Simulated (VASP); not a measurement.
OSZICAR of a VASP run on NaNbO$_{3}$ (space group Pm-3m):

OSZICAR:
```
       N       E                     dE             d eps       ncg     rms          rms(c)
DAV:   1     0.443197652708E+03    0.44320E+03   -0.20854E+04   492   0.180E+03
DAV:   2     0.459707488877E+01   -0.43860E+03   -0.42991E+03   531   0.587E+02
DAV:   3    -0.458543345386E+02   -0.50451E+02   -0.48535E+02   747   0.174E+02
DAV:   4    -0.479107750805E+02   -0.20564E+01   -0.20534E+01   674   0.332E+01
DAV:   5    -0.479664499187E+02   -0.55675E-01   -0.55668E-01   788   0.412E+00    0.194E+01
DAV:   6    -0.391862764931E+02    0.87802E+01   -0.49806E+01   679   0.537E+01    0.688E+00
DAV:   7    -0.389837909032E+02    0.20249E+00   -0.32620E+00   634   0.134E+01    0.373E+00
DAV:   8    -0.389715457362E+02    0.12245E-01   -0.38460E-01   779   0.600E+00    0.101E+00
DAV:   9    -0.389624663981E+02    0.90793E-02   -0.55514E-02   662   0.224E+00    0.507E-01
DAV:  10    -0.389628447325E+02   -0.37833E-03   -0.15551E-02   593   0.105E+00    0.949E-02
DAV:  11    -0.389627982612E+02    0.46471E-04   -0.13754E-03   644   0.291E-01    0.592E-02
DAV:  12    -0.389627973140E+02    0.94715E-06   -0.32090E-04   672   0.131E-01    0.225E-02
DAV:  13    -0.389627970389E+02    0.27513E-06   -0.28213E-05   689   0.506E-02    0.552E-03
DAV:  14    -0.389627959521E+02    0.10867E-05   -0.33082E-06   555   0.177E-02    0.180E-03
DAV:  15    -0.389627959583E+02   -0.61791E-08   -0.31390E-07   377   0.491E-03
   1 F= -.38962796E+02 E0= -.38962796E+02  d E =-.389628E+02
```

**Question.** Which electronic solver shows in the log?

**Answer.** It is blocked Davidson (ALGO = Normal, or the opening steps of other solvers). The INCAR had ALGO = Normal.

**Question.** Can the final energy be trusted as converged?

**Answer.** Self-consistency was reached. It stopped with EDIFF = 1E-6, NELM = 100, NSW = 60 and EDIFFG = -0.02 after 1 ionic step (PBE GGA, plane waves, VASP's PBE PAW potentials (set 64)).

The structure comes from a computed database's NaNbO3 entry (Pm-3m); how it stands against other phases isn't given here. It was relaxed first. The start is the result of an earlier pass.
